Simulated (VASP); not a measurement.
Wanted: the native input for a VASP 6.6.1 run.

```
Task                   : single point
Functional             : PBE
Potentials or basis    : VASP PAW PBE potentials, release 64 (Mg, Sn_d, Sb)
Cutoff                 : 520 eV
k mesh                 : 6 × 6 × 4
Occupations            : fermi-dirac, width 0.02 eV
Spin                   : no spin polarisation
Dipole correction      : no
Further INCAR settings : ALGO = Normal; EDIFF = 1e-07; NBANDS = 21
```

The structure of MgSnSb2 lies in POSCAR:

```
MgSnSb2
1.0
    4.4032008760      0.0000000000      0.0000000000
   -2.2016004380      3.8132838166      0.0000000000
    0.0000000000      0.0000000000      7.1587060615
Mg Sn Sb
1 1 2
Direct
    0.3333333333      0.6666666667     -0.0308137951
    0.6666666667      0.3333333333      0.5251765427
    0.3333333333      0.6666666667      0.3562025838
    0.6666666667      0.3333333333      0.8994346685
```

The cell was built by a generator and needn't be a form met in nature.

The cell isn't the ideal one: hydrostatic strain -4.9%.

One way to write it, as run:

INCAR

```
SYSTEM = MgSnSb2
ALGO     = Normal         ! electronic algorithm
EDIFF    = 1E-7           ! SCF threshold, eV
ENCUT    = 520            ! plane-wave cutoff, eV
GGA      = PE             ! functional
ISIF     = 2              ! what is computed and relaxed
ISMEAR   = -1             ! smearing method
LASPH    = .True.         ! aspherical terms in the spheres
LCHARG   = .False.        ! write CHGCAR
LREAL    = .False.        ! projectors in reciprocal space
LWAVE    = .False.        ! write WAVECAR
NBANDS   = 21             ! bands
NELM     = 100            ! most SCF steps
PREC     = Accurate       ! precision mode
SIGMA    = 0.02           ! smearing width, eV
```

KPOINTS

```
k-points
0
Gamma
  6 6 4
  0 0 0
```

Potentials or basis: VASP PAW PBE potentials, release 64 (Mg, Sn_d, Sb).

Launch:

```console
$ cat potpaw_PBE.64/Mg/POTCAR potpaw_PBE.64/Sn_d/POTCAR potpaw_PBE.64/Sb/POTCAR > POTCAR
$ mpirun -np 1 vasp_std > vasp.out
```

Results of the run:

```yaml
Pressure: 8.9 GPa
Largest_force: 0.238 eV/Å
Band_gap_on_the_k_mesh: none (metal or under the smearing width)
```

Wall time 50 s on 1 thread of Intel(R) Xeon(R) Platinum 8375C CPU @ 2.90GHz (Ice Lake), with other jobs on the host, peak memory 0.28 GiB.
